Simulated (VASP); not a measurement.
# AlMo2Ru (an interface model) in VASP: single point with PBEsol

Aim: the single point of AlMo2Ru (an interface model) with PBEsol.

All numbers are computed with VASP 6.6.1; they aren't measurements. Logs are shortened: lines on timing, memory, paths and dates and some standing lists are left out, and cuts for length are marked.

### 1 The crystal as given

The cell holds a interface, 16 atoms: a = 2.976 Å, b = 4.209 Å, c = 28.333 Å, α = 90.00°, β = 90.00°, γ = 90.00°.

The cell was built by a generator and needn't be a form met in nature.

### 2 Single point, PBEsol

Input file INCAR:

```
SYSTEM = AlMo2Ru
ALGO = Fast ; DIPOL = 0.5 0.5 0.485
EDIFF = 1E-7 ; ENCUT = 520
GGA = PS ; IDIPOL = 3
ISIF = 2 ; ISMEAR = 1
LASPH = .TRUE. ; LCHARG = .TRUE.
LDIPOL = .TRUE. ; LELF = .TRUE.
LREAL = Auto ; LVACPOTAV = .TRUE.
LVHAR = .TRUE. ; LWAVE = .FALSE.
NBANDS = 104 ; NELM = 100
PREC = Accurate ; SIGMA = 0.1
```

Input file KPOINTS:

```
k-points
0
G
  8 5 1
  0 0 0
```

Input file POSCAR:

```
AlMo2Ru
1.0
    2.9761986886      0.0000000000      0.0000000000
    0.0000000000      4.2089805696      0.0000000000
    0.0000000000      0.0000000000     28.3333945423
Ru Al Mo
4 4 8
Direct
    0.0000000000      0.0000000000      0.2117642484
    0.0000000000      0.5000000000      0.2868055894
    0.0000000000      0.0000000000      0.3584992913
    0.0000000000      0.5000000000      0.4422755153
    0.5000000000      0.5000000000      0.2117642484
    0.5000000000      0.0000000000      0.2844664592
    0.5000000000      0.5000000000      0.3613374447
    0.5000000000      0.0000000000      0.4277322352
    0.5000000000      0.0000000000      0.5214711292
    0.0000000000      0.5000000000      0.5284816471
    0.0000000000      1.0000000000      0.6066712383
    0.5000000000      0.5000000000      0.6073184520
    0.5000000000      1.0000000000      0.6888069991
    0.0000000000      0.5000000000      0.6880166727
    0.0000000000      0.0000000000      0.7678097756
    0.5000000000      0.5000000000      0.7676955068
```

Potentials or basis: VASP PAW PBE potentials, release 64 (Ru_pv, Al, Mo_sv).

The run is started by

```
$ cat potpaw_PBE.64/Ru_pv/POTCAR potpaw_PBE.64/Al/POTCAR potpaw_PBE.64/Mo_sv/POTCAR > POTCAR
$ mpirun -np 1 vasp_std > vasp.out
```

OUTCAR:

```text
SYSTEM = AlMo2Ru
   EDIFF = 1E-7
   ENCUT = 520
   GGA = PS
   ISIF = 2
   ISMEAR = 1
   LASPH = .TRUE.
   LREAL = Auto
   NELM = 100
   PREC = Accurate

 ion  position               nearest neighbor table
   1  0.000  0.000  0.212-   6 2.54   6 2.54   5 2.58   5 2.58   5 2.58   5 2.58   2 2.99   2 2.99

   2  0.000  0.500  0.287-   6 2.58   6 2.58   6 2.58   6 2.58   7 2.58   7 2.58   5 2.60   5 2.60
                             3 2.92   3 2.92   1 2.99   1 2.99
   3  0.000  0.000  0.358-   8 2.46   8 2.46   6 2.57   6 2.57   7 2.58   7 2.58   7 2.58   7 2.58
                             2 2.92   2 2.92   4 3.17   4 3.17
   4  0.000  0.500  0.442-  10 2.44   8 2.61   8 2.61   8 2.61   8 2.61   7 2.73   7 2.73   3 3.17
                             3 3.17   9 3.42   9 3.42   9 3.42   9 3.42
   5  0.500  0.500  0.212-   1 2.58   1 2.58   1 2.58   1 2.58   2 2.60   2 2.60   6 2.94   6 2.94

   6  0.500  0.000  0.284-   1 2.54   1 2.54   3 2.57   3 2.57   2 2.58   2 2.58   2 2.58   2 2.58
                             5 2.94   5 2.94   7 3.03   7 3.03
   7  0.500  0.500  0.361-   3 2.58   3 2.58   3 2.58   3 2.58   2 2.58   2 2.58   4 2.73   4 2.73
                             8 2.82   8 2.82   6 3.03   6 3.03
   8  0.500  0.000  0.428-   3 2.46   3 2.46   4 2.61   4 2.61   4 2.61   4 2.61   9 2.66   7 2.82
                             7 2.82
   9  0.500  0.000  0.521-  10 2.59  10 2.59  10 2.59  10 2.59   8 2.66  11 2.84  11 2.84  12 3.22
                            12 3.22   4 3.42   4 3.42   4 3.42   4 3.42
  10  0.000  0.500  0.528-   4 2.44   9 2.59   9 2.59   9 2.59   9 2.59  12 2.68  12 2.68  11 3.06
                            11 3.06
  11  0.000  0.000  0.607-  12 2.58  12 2.58  12 2.58  12 2.58  13 2.76  13 2.76   9 2.84   9 2.84
                            10 3.06  10 3.06  14 3.12  14 3.12
  12  0.500  0.500  0.607-  11 2.58  11 2.58  11 2.58  11 2.58  10 2.68  10 2.68  14 2.73  14 2.73
                            13 3.12  13 3.12   9 3.22   9 3.22
  13  0.500  0.000  0.689-  14 2.58  14 2.58  14 2.58  14 2.58  15 2.69  15 2.69  11 2.76  11 2.76
                            16 3.07  16 3.07  12 3.12  12 3.12
  14  0.000  0.500  0.688-  13 2.58  13 2.58  13 2.58  13 2.58  16 2.70  16 2.70  12 2.73  12 2.73
                            15 3.09  15 3.09  11 3.12  11 3.12
  15  0.000  0.000  0.768-  16 2.58  16 2.58  16 2.58  16 2.58  13 2.69  13 2.69  14 3.09  14 3.09

  16  0.500  0.500  0.768-  15 2.58  15 2.58  15 2.58  15 2.58  14 2.70  14 2.70  13 3.07  13 3.07

  LATTYP: Found a simple orthorhombic cell.
 ALAT       =     2.9761986886
 B/A-ratio  =     1.4142135690
 C/A-ratio  =     9.5199942970

  Lattice vectors:

 A1 = (   2.9761986886,   0.0000000000,   0.0000000000)
 A2 = (   0.0000000000,   4.2089805696,   0.0000000000)
 A3 = (   0.0000000000,   0.0000000000,  28.3333945423)

Analysis of symmetry for initial positions (statically):
=====================================================================
 Subroutine PRICEL returns:
 Original cell was already a primitive cell.

 Routine SETGRP: Setting up the symmetry group for a
 simple orthorhombic supercell.

 Subroutine GETGRP returns: Found  4 space group operations
 (whereof  4 operations were pure point group operations)
 out of a pool of  8 trial point group operations.

The static configuration has the point symmetry C_2v.

Analysis of symmetry for dynamics (positions and initial velocities):
=====================================================================
 Subroutine PRICEL returns:
 Original cell was already a primitive cell.

 Routine SETGRP: Setting up the symmetry group for a
 simple orthorhombic supercell.

 Subroutine GETGRP returns: Found  4 space group operations
 (whereof  4 operations were pure point group operations)
 out of a pool of  8 trial point group operations.

The dynamic configuration has the point symmetry C_2v.

 Subroutine INISYM returns: Found  4 space group operations
 (whereof  4 operations are pure point group operations),
 and found     1 'primitive' translations

----------------------------------------------------------------------------------------

                                     Primitive cell

  volume of cell :     354.9257

  direct lattice vectors                    reciprocal lattice vectors
     2.976198689  0.000000000  0.000000000     0.335999073  0.000000000  0.000000000
     0.000000000  4.208980570  0.000000000     0.000000000  0.237587222  0.000000000
     0.000000000  0.000000000 28.333394542     0.000000000  0.000000000  0.035294041

  length of vectors
     2.976198689  4.208980570 28.333394542     0.335999073  0.237587222  0.035294041

  position of ions in fractional coordinates (direct lattice)
     0.000000000  0.000000000  0.211764248
     0.000000000  0.500000000  0.286805589
     0.000000000  0.000000000  0.358499291
     0.000000000  0.500000000  0.442275515
     0.500000000  0.500000000  0.211764248
     0.500000000  0.000000000  0.284466459
[... 8 lines left out ...]
     0.000000000  0.000000000  0.767809776
     0.500000000  0.500000000  0.767695507

  ion indices of the primitive-cell ions
   primitive index   ion index
                 1           1
                 2           2
                 3           3
                 4           4
                 5           5
                 6           6
[... 8 lines left out ...]
                15          15
                16          16

----------------------------------------------------------------------------------------

 KPOINTS: k-points

Automatic generation of k-mesh.
 Grid dimensions read from file:
 generate k-points for:    8    5    1

 Generating k-lattice:

  Cartesian coordinates                     Fractional coordinates (reciprocal lattice)
     0.041999884  0.000000000  0.000000000     0.125000000  0.000000000  0.000000000
     0.000000000  0.047517444  0.000000000     0.000000000  0.200000000  0.000000000
     0.000000000  0.000000000  0.035294041     0.000000000  0.000000000  1.000000000

  Length of vectors
     0.041999884  0.047517444  0.035294041

  Shift w.r.t. Gamma in fractional coordinates (k-lattice)
     0.000000000  0.000000000  0.000000000

 Subroutine IBZKPT returns following result:
 ===========================================

 Found     15 irreducible k-points:

 Following reciprocal coordinates:
            Coordinates               Weight
  0.000000  0.000000  0.000000      1.000000
  0.125000  0.000000  0.000000      2.000000
  0.250000  0.000000  0.000000      2.000000
  0.375000  0.000000  0.000000      2.000000
  0.500000  0.000000  0.000000      1.000000
  0.000000  0.200000  0.000000      2.000000
  0.125000  0.200000  0.000000      4.000000
  0.250000  0.200000  0.000000      4.000000
  0.375000  0.200000  0.000000      4.000000
  0.500000  0.200000  0.000000      2.000000
  0.000000  0.400000  0.000000      2.000000
  0.125000  0.400000  0.000000      4.000000
  0.250000  0.400000  0.000000      4.000000
  0.375000  0.400000  0.000000      4.000000
  0.500000  0.400000  0.000000      2.000000
   k-points           NKPTS =     15   k-points in BZ     NKDIM =     15   number of bands    NBANDS=    104
   number of dos      NEDOS =    301   number of ions     NIONS =     16
   total plane-waves  NPLWV = 165888
   dimension x,y,z NGX =    24 NGY =   32 NGZ =  216
   dimension x,y,z NGXF=    48 NGYF=   64 NGZF=  432
   ions per type =               4   4   8
   NGX,Y,Z   is equivalent  to a cutoff of  13.41, 12.64, 12.67 a.u.
   NGXF,Y,Z  is equivalent  to a cutoff of  26.81, 25.28, 25.35 a.u.
 SYSTEM =  AlMo2Ru
   PREC   = accura    normal or accurate (medium, high low for compatibility)
   ISTART =      0    job   : 0-new  1-cont  2-samecut
   ICHARG =      2    charge: 1-file 2-atom 10-const
   ISPIN  =      1    spin polarized calculation?
   LNONCOLLINEAR =      F non collinear calculations
   LSORBIT =      F    spin-orbit coupling
   LASPH  =      T    aspherical Exc in radial PAW
   ENCUT  =  520.0 eV  38.22 Ry    6.18 a.u.   5.53  7.83 52.68*2*pi/ulx,y,z
   NELM   =    100;   NELMIN=  2; NELMDL= -5     # of ELM steps
   EDIFF  = 0.1E-06   stopping-criterion for ELM
   LREAL  =      T    real-space projection
   EDIFFG = 0.1E-05   stopping-criterion for IOM
   NSW    =      0    number of steps for IOM
   IBRION =     -1    ionic relax: 0-MD 1-quasi-New 2-CG
   NFREE  =      0    steps in history (QN), initial steepest desc. (CG)
   ISIF   =      2    stress and relaxation
   ISYM   =      2    0-nonsym 1-usesym 2-fastsym
   POTIM  = 0.5000    time-step for ionic-motion
   TEBEG  =    0.0;   TEEND  =   0.0 temperature during run
   PSTRESS=    0.0 pullay stress
   NELECT =     180.0000    total number of electrons
   NUPDOWN=      -1.0000    fix difference up-down
   EMIN   =  10.00;   EMAX   =-10.00  energy-range for DOS
   EFERMI =   0.00;   METHOD = LEGACY
   ISMEAR =     1;   SIGMA  =   0.10  broadening in eV -4-tet -1-fermi 0-gaus
   EFERMI_NEDOS =   21; number of points for ismear=-14 and -15
   IALGO  =     68    algorithm
   IMIX   =      4    mixing-type and parameters
     AMIX     =   0.40;   BMIX     =  1.00
     AMIX_MAG =   1.60;   BMIX_MAG =  1.00
  volume/ion in A,a.u.               =      22.18       149.70
  Fermi-wavevector in a.u.,A,eV,Ry     =   1.305529  2.467092 23.189850  1.704406
  Thomas-Fermi vector in A             =   2.436392
   LORBIT       =      0    0 simple, 1 ext, 2 COOP (PROOUT), +10 PAW based schemes
   GGA     = PS    functional components
   LHFCALC =     F    Hartree Fock is set to
   AEXX    =    0.0000 exact exchange contribution
   IVDW    =     0    specifies the selected vdW correction
   LEPSILON=     F    determine dielectric tensor
   LRPA    =     F    only Hartree local field effects (RPA)
 non-spin polarized calculation
 RMM-DIIS sequential band-by-band and
 Methfessel and Paxton  Order N= 1 SIGMA  =   0.10
  energy-cutoff  :      520.00
  volume of cell :      354.93
 maximum number of plane-waves:      9637
 NGX is ok and might be reduce to    24
   NGX = 11   NGY = 15   NGZ =105

 dipolmoment           0.000000      0.000000     -0.001433 electrons x Angstroem

 number of electron     179.9999983 magnetization

 dipolmoment           0.000000      0.000000      0.005648 electrons x Angstroem

 Free energy of the ion-electron system (eV)
  ---------------------------------------------------
  ext. energy  EPLUGINS =         0.00000000
  ---------------------------------------------------
  free energy    TOTEN  =      -149.36009830 eV

  energy without entropy =     -149.35644143  energy(sigma->0) =     -149.35887934

 E-fermi :   5.9816     XC(G=0):  -9.1388

 val. band max:        5.9611602299   @ k =   0.3750   0.0000   0.0000
 cond. band min:       5.9855954554   @ k =   0.1250   0.4000   0.0000
 fundamental gap:      0.0244352255
 Fermi energy:         5.9816231777

 k-point     1 :       0.0000    0.0000    0.0000
  band No.  band energies     occupation
      1     -55.2360      2.00000
      2     -55.1230      2.00000
      3     -55.0043      2.00000
      4     -54.9384      2.00000
      5     -54.7743      2.00000
      6     -54.6804      2.00000
[... 94 lines left out ...]
    101       7.7852     -0.00000
    102       7.9533     -0.00000

 k-point     2 :       0.1250    0.0000    0.0000
  band No.  band energies     occupation
      1     -55.2085      2.00000
      2     -55.0991      2.00000
      3     -54.9864      2.00000
      4     -54.9203      2.00000
      5     -54.7797      2.00000
      6     -54.6876      2.00000
[... 1354 lines left out ...]
    101       8.0638      0.00000
    102       8.1037      0.00000

 k-point    15 :       0.5000    0.4000    0.0000
  band No.  band energies     occupation
      1     -54.9295      2.00000
      2     -54.9118      2.00000
      3     -54.8531      2.00000
      4     -54.8435      2.00000
      5     -54.8050      2.00000
      6     -54.7833      2.00000
[... 94 lines left out ...]
    101       8.2201      0.00000
    102       8.2683      0.00000
 [bands above 102 left out]

------------------------ aborting loop because EDIFF is reached ----------------------------------------

  FORCE on cell =-STRESS in cart. coord.  units (eV):
  Direction    XX          YY          ZZ          XY          YZ          ZX
  --------------------------------------------------------------------------------------
  -------------------------------------------------------------------------------------
  Total       12.8738257      9.2866005      0.4626108      0.0000000      0.0000000      0.0000000
  in kB       58.1139985     41.9208319      2.0882808      0.0000000      0.0000000      0.0000000
  external PRESSURE =      34.0410371 kB  Pullay stress =       0.0000000 kB

 VOLUME and BASIS-vectors are now :
 -----------------------------------------------------------------------------
  energy-cutoff  :      520.00
  volume of cell :      354.93
      direct lattice vectors                 reciprocal lattice vectors
     2.976198689  0.000000000  0.000000000     0.335999073  0.000000000  0.000000000
     0.000000000  4.208980570  0.000000000     0.000000000  0.237587222  0.000000000
     0.000000000  0.000000000 28.333394542     0.000000000  0.000000000  0.035294041

 POSITION                                       TOTAL-FORCE (eV/Angst)
 -----------------------------------------------------------------------------------
      0.00000      0.00000      6.00000         0.000000      0.000000     -0.101179
      0.00000      2.10449      8.12618         0.000000      0.000000     -0.005899
      0.00000      0.00000     10.15750         0.000000      0.000000     -0.012601
      0.00000      2.10449     12.53117         0.000000      0.000000     -0.037480
      1.48810      2.10449      6.00000         0.000000      0.000000      0.094191
      1.48810      0.00000      8.05990         0.000000      0.000000      0.005450
[... 8 lines left out ...]
      0.00000      0.00000     21.75466         0.000000      0.000000      0.027153
      1.48810      2.10449     21.75142         0.000000      0.000000      0.021762
 -----------------------------------------------------------------------------------
    total drift:                                0.000000      0.000000     -0.002072

  FREE ENERGIE OF THE ION-ELECTRON SYSTEM (eV)
  ---------------------------------------------------
  free  energy   TOTEN  =      -149.3600982961 eV

  energy  without entropy=     -149.3564414289  energy(sigma->0) =     -149.35887934

 vacuum level on the upper side and lower side of the slab        10.891        10.810
```

It took 39 min on 1 thread of Intel Xeon Platinum 8488C (Sapphire Rapids), shared host; peak memory 0.63 GiB.

Results:

- Free energy: -149.3601 eV
- Largest force: 0.101 eV/Å
- Band gap on the k mesh: none (metal or under the smearing width)
- Work function of the upper face: 4.91 eV
- Work function of the lower face: 4.83 eV

Forces in eV/Å, atoms in the order of the input:
```
Ru   0.000  0.000 -0.101
Ru   0.000  0.000 -0.006
Ru   0.000  0.000 -0.013
Ru   0.000  0.000 -0.037
Al   0.000  0.000  0.094
Al   0.000  0.000  0.005
Al   0.000  0.000 -0.001
Al   0.000  0.000  0.006
Mo   0.000  0.000 -0.011
Mo   0.000  0.000  0.003
Mo   0.000  0.000 -0.007
Mo   0.000  0.000  0.015
Mo   0.000  0.000 -0.009
Mo   0.000  0.000  0.013
Mo   0.000  0.000  0.027
Mo   0.000  0.000  0.022
```

Caveat: the PAW data sets were made with another functional, which shifts forces and pressure a little.
